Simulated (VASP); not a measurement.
# Li (Fm-3m) in VASP: notebook, part 2 of 2

VASP 6.6.1. Earlier steps stand in the parts before.

**3. Single point, PBE**

Input file INCAR:

```
SYSTEM = Li
  ALGO = Normal
  EDIFF = 1E-6
  ENCUT = 520
  GGA = PE
  ISIF = 2
  ISMEAR = -1
  LASPH = .TRUE.
  LCHARG = .FALSE.
  LREAL = .FALSE.
  LWAVE = .FALSE.
  NBANDS = 8
  NELM = 80
  PREC = Accurate
  SIGMA = 0.08
```

Input file KPOINTS:

```
k-points
0
G
  20 20 20
  0 0 0
```

Input file POSCAR:

```
Li
1.0
    0.0000000000      1.6203412122      1.6203412122
    1.6203412122      0.0000000000      1.6203412122
    1.6203412122      1.6203412122      0.0000000000
Li
1
Direct
    0.0000000000      0.0000000000      0.0000000000
```

Potentials or basis: VASP PAW PBE potentials, release 64 (Li_sv).

Command:

```sh
$ cat potpaw_PBE.64/Li_sv/POTCAR > POTCAR
$ mpirun -np 1 vasp_std > vasp.out
```

OUTCAR:

```text
SYSTEM = Li
   EDIFF = 1E-6
   ENCUT = 520
   GGA = PE
   ISIF = 2
   ISMEAR = -1
   LASPH = .TRUE.
   LREAL = .FALSE.
   NELM = 80
   PREC = Accurate

 ion  position               nearest neighbor table
   1  0.000  0.000  0.000-

  LATTYP: Found a face centered cubic cell.
 ALAT       =     3.2406824244

  Lattice vectors:

 A1 = (   0.0000000000,   1.6203412122,   1.6203412122)
 A2 = (   1.6203412122,   0.0000000000,   1.6203412122)
 A3 = (   1.6203412122,   1.6203412122,   0.0000000000)

Analysis of symmetry for initial positions (statically):
=====================================================================
 Subroutine PRICEL returns:
 Original cell was already a primitive cell.

 Routine SETGRP: Setting up the symmetry group for a
 face centered cubic supercell.

 Subroutine GETGRP returns: Found 48 space group operations
 (whereof 48 operations were pure point group operations)
 out of a pool of 48 trial point group operations.

The static configuration has the point symmetry O_h .

Analysis of symmetry for dynamics (positions and initial velocities):
=====================================================================
[... 154 lines left out ...]

  energy without entropy =       -0.92504520  energy(sigma->0) =       -0.92849300

 E-fermi :   4.2104     XC(G=0):  -9.5339

 val. band max:        4.2067617226   @ k =  -0.4000   0.1500   0.0000
 cond. band min:       4.2195462421   @ k =  -0.4500   0.1500   0.0500
 fundamental gap:      0.0127845196
 Fermi energy:         4.2103726506

 k-point     1 :       0.0000    0.0000    0.0000
  band No.  band energies     occupation
      1     -41.5505      2.00000
      2       0.2108      2.00000
      3      30.2444      0.00000
      4      30.2444      0.00000
      5      30.2445      0.00000
      6      36.0815      0.00000
      7      36.0815      0.00000
      8      36.0815      0.00000
[... 243 lines left out ...]
 k-point    24 :      -0.3500    0.0500    0.0000
  band No.  band energies     occupation
      1     -41.2372      2.00000
      2       2.6558      2.00000
      3      14.0343      0.00000
      4      25.9710      0.00000
      5      27.7999      0.00000
      6      32.8085      0.00000
      7      33.8524      0.00000
      8      37.6252      0.00000

 [... further k-points ...]
[... 5 lines left out ...]
  --------------------------------------------------------------------------------------
  -------------------------------------------------------------------------------------
  Total        2.6925234      2.6925234      2.6925234      0.0000000      0.0000000     -0.0000000
  in kB      507.0148077    507.0148077    507.0148077      0.0000000      0.0000000     -0.0000000
  external PRESSURE =     507.0148077 kB  Pullay stress =       0.0000000 kB

 VOLUME and BASIS-vectors are now :
 -----------------------------------------------------------------------------
  energy-cutoff  :      520.00
  volume of cell :        8.51
      direct lattice vectors                 reciprocal lattice vectors
     0.000000000  1.620341212  1.620341212    -0.308576981  0.308576981  0.308576981
     1.620341212  0.000000000  1.620341212     0.308576981 -0.308576981  0.308576981
     1.620341212  1.620341212  0.000000000     0.308576981  0.308576981 -0.308576981

 POSITION                                       TOTAL-FORCE (eV/Angst)
 -----------------------------------------------------------------------------------
      0.00000      0.00000      0.00000        -0.000000     -0.000000     -0.000000
 -----------------------------------------------------------------------------------
    total drift:                                0.000000     -0.000000      0.000000

  FREE ENERGIE OF THE ION-ELECTRON SYSTEM (eV)
  ---------------------------------------------------
  free  energy   TOTEN  =        -0.9319408028 eV

  energy  without entropy=       -0.9250451957  energy(sigma->0) =       -0.92849300
```

OSZICAR:

```text
N       E                     dE             d eps       ncg     rms          rms(c)
DAV:   1     0.484941129270E+00    0.48494E+00   -0.80385E+02  4592   0.284E+02
DAV:   2    -0.887976882361E+00   -0.13729E+01   -0.13283E+01  6048   0.291E+01
DAV:   3    -0.894557608321E+00   -0.65807E-02   -0.65785E-02  4608   0.163E+00
DAV:   4    -0.894586826235E+00   -0.29218E-04   -0.29217E-04  6440   0.647E-02
DAV:   5    -0.894586885038E+00   -0.58804E-07   -0.59351E-07  4720   0.869E-04    0.142E+00
DAV:   6    -0.915966570830E+00   -0.21380E-01   -0.42473E-03  4336   0.320E-01    0.911E-01
DAV:   7    -0.931948798547E+00   -0.15982E-01   -0.17521E-02  4128   0.673E-01    0.480E-02
DAV:   8    -0.931936089340E+00    0.12709E-04   -0.10467E-04  5696   0.605E-02    0.114E-02
DAV:   9    -0.931940790995E+00   -0.47017E-05   -0.98905E-06  4808   0.261E-02    0.114E-03
DAV:  10    -0.931940802765E+00   -0.11770E-07   -0.77270E-07  5496   0.574E-03
   1 F= -.93194080E+00 E0= -.92849300E+00  d E =-.689561E-02
```

It took 10 s on 1 thread of Intel Xeon 6975P-C, shared host; peak memory 0.12 GiB.

What came out:

* Free energy: -0.9319 eV
* Band gap on the k mesh: none (metal or under the smearing width)

Levels at points of the mesh, in eV from the Fermi level:
```csv
k point,band 1,band 2,band 3,band 4,band 5
"(0.00, 0.00, 0.00)",-45.76,-4.00,26.03,26.03,26.03
"(0.50, 0.00, 0.00)",-45.39,-0.62,7.40,22.87,22.87
"(0.50, 0.50, 0.00)",-45.28,2.29,8.94,14.94,14.94
```

Caveat: the cutoff is under 1.25 times the usual one of these potentials, so pressure, stress and relaxed cells hold a basis-set (Pulay) error; the pressure on the cell as given is tens of GPa.

**4. Single point, PBE**

This run uses another cell than the first one, of 8.55 Å³/atom, 1.005 times its volume.

Input file INCAR:

```
SYSTEM = Li
ALGO = Normal ; EDIFF = 1E-6
ENCUT = 520 ; GGA = PE
ISIF = 2 ; ISMEAR = -1
LASPH = .TRUE. ; LCHARG = .FALSE.
LREAL = .FALSE. ; LWAVE = .FALSE.
NBANDS = 8 ; NELM = 80
PREC = Accurate ; SIGMA = 0.08
```

Input file KPOINTS:

```
k-points
0
G
  21 21 21
  0 0 0
```

Input file POSCAR:

```
Li
1.0
   -1.2882282332      1.2882282332      1.2882282332
    1.2882282332     -1.2882282332      1.2882282332
    1.2882282332      1.2882282332     -1.2882282332
Li
1
Direct
    0.0000000000      0.0000000000      0.0000000000
```

Command:

```sh
$ cat potpaw_PBE.64/Li_sv/POTCAR > POTCAR
$ mpirun -np 1 vasp_std > vasp.out
```

Run time: 13 s. Hardware: 1 thread of Intel Xeon 6975P-C, shared host; peak memory 0.12 GiB.

It converged, with:

```yaml
Free_energy: -0.9268 eV
Band_gap_on_the_k_mesh: none (metal or under the smearing width)
```

Levels at points of the mesh, in eV from the Fermi level:
```
           k point  band 1  band 2  band 3  band 4  band 5
(0.00, 0.00, 0.00)  -45.78   -4.05   26.51   26.51   26.51
```

Caveat: the cutoff is under 1.25 times the usual one of these potentials, so pressure, stress and relaxed cells hold a basis-set (Pulay) error; the pressure on the cell as given is tens of GPa.

**5. Single point, PBE**

This run uses another cell than the first one, of 8.55 Å³/atom, 1.005 times its volume.

Input file INCAR:

```
PREC = Accurate
ENCUT = 520
EDIFF = 1E-7
ISMEAR = -1
SIGMA = 0.08
LREAL = F
LASPH = T
NELM = 80
ALGO = Normal
ISIF = 2
LWAVE = F
LCHARG = T
GGA = PE
LELF = T
LVHAR = T
NBANDS = 8
```

Input file KPOINTS:

```
regular mesh
0
Gamma
  21 21 21
```

POSCAR is that of step 4.

Command:

```sh
$ cat potpaw_PBE.64/Li_sv/POTCAR > POTCAR
$ mpirun -np 1 vasp_std > vasp.out
```

It took 14 s on 1 thread of Intel Xeon 6975P-C, shared host; peak memory 0.12 GiB.

The run converged. Its results:

| Item | Value |
| --- | --- |
| Free energy | -0.9268 eV |
| Band gap on the k mesh | none (metal or under the smearing width) |

Levels at points of the mesh, in eV from the Fermi level:
```csv
k point,band 1,band 2,band 3,band 4,band 5,band 6,band 7
"(0.00, 0.00, 0.00)",-45.78,-4.05,26.51,26.51,26.51,33.85,33.85
```

Caveat: the cutoff is under 1.25 times the usual one of these potentials, so pressure, stress and relaxed cells hold a basis-set (Pulay) error; the pressure on the cell as given is tens of GPa.

**6. Single point, PBE**

This run uses another cell than the first one, of 8.28 Å³/atom, 0.974 times its volume.

Input file INCAR:

```
SYSTEM = Li
  ALGO = Normal
  EDIFF = 1E-7
  ENCUT = 520
  GGA = PE
  ISIF = 2
  ISMEAR = -1
  LASPH = .TRUE.
  LCHARG = .TRUE.
  LELF = .TRUE.
  LREAL = .FALSE.
  LVHAR = .TRUE.
  LWAVE = .FALSE.
  NBANDS = 8
  NELM = 80
  PREC = Accurate
  SIGMA = 0.08
```

Input file KPOINTS:

```
k-points
0
G
  20 20 18
  0 0 0
```

Input file POSCAR:

```
Li
1.0
    2.2026222235      0.0000000000      0.0000000000
   -1.1013111117      1.9075268005      0.0000000000
    0.0000000000      0.0000000000      1.9710408221
Li
1
Direct
    0.0000000000      0.0000000000      0.0000000000
```

Potentials or basis: VASP PAW PBE potentials, release 64 (Li_sv).

Command:

```sh
$ cat potpaw_PBE.64/Li_sv/POTCAR > POTCAR
$ mpirun -np 1 vasp_std > vasp.out
```

It took 11 s on 1 thread of Intel Xeon 6975P-C, shared host; peak memory 0.12 GiB.

It converged, with:

```yaml
Free_energy: -0.8580 eV
Band_gap_on_the_k_mesh: none (metal or under the smearing width)
```

Levels at points of the mesh, in eV from the Fermi level:
```tsv
k point	band 1	band 2	band 3	band 4	band 5	band 6
(0.00, 0.00, 0.00)	-46.06	-3.86	23.80	24.24	24.24	27.74
(0.50, 0.00, 0.00)	-45.69	-1.03	7.24	16.88	24.80	30.38
(0.00, 0.00, 0.50)	-45.62	-1.54	7.33	29.88	29.88	35.39
(0.50, 0.00, 0.50)	-45.34	6.94	7.06	10.54	18.61	23.55
```

Caveat: the cutoff is under 1.25 times the usual one of these potentials, so pressure, stress and relaxed cells hold a basis-set (Pulay) error; the pressure on the cell as given is tens of GPa.

**7. Overview**

```csv
cell,k mesh,gap on the mesh (eV)
"Fm-3m, 8.51 Å³/atom",20 × 20 × 20,none
"Im-3m, 8.55 Å³/atom",21 × 21 × 21,none
"P6/mmm, 8.28 Å³/atom",20 × 20 × 18,none
```

Alike in all rows: task single point; level PBE; potentials or basis VASP PAW PBE potentials, release 64 (Li_sv); no spin polarisation; cutoff (eV) 520; smearing fermi-dirac 0.08 eV.

Every run on the cell as given and a fine mesh finds a metal.

Caveats: the cutoff is under 1.25 times the usual one of these potentials, so pressure, stress and relaxed cells hold a basis-set (Pulay) error; the pressure on the cell as given is tens of GPa.

Total energies depend on the potentials used, so only differences within one code and one set of settings carry meaning.
